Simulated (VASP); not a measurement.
Finite-displacement phonons of MgO (rock salt) against the size of the supercell, given in multiples of the two-atom primitive cell. Method: PBE GGA, VASP's PBE PAW potentials (set 64) (plane waves; VASP).

Negative values stand for imaginary modes; in small cells they may come from force constants cut short. The long-range dipole term is left out, so there is no LO-TO splitting near Γ.

```
supercell  highest frequency on the path (cm⁻¹)  lowest frequency (cm⁻¹)
---------  ------------------------------------  -----------------------
1×1×1                                       372                        0
2×2×2                                       552                        0
3×3×3                                       [?]                      [?]
```

**Question.** Some entries are withheld; supply them.

**Answer.** 
- 3×3×3, highest frequency on the path (cm⁻¹): 633
- 3×3×3, lowest frequency (cm⁻¹): 0

Runs of the series that failed, ran out of time, didn't relax or are held back are left out.

The compound is MgO in the rock salt structure.
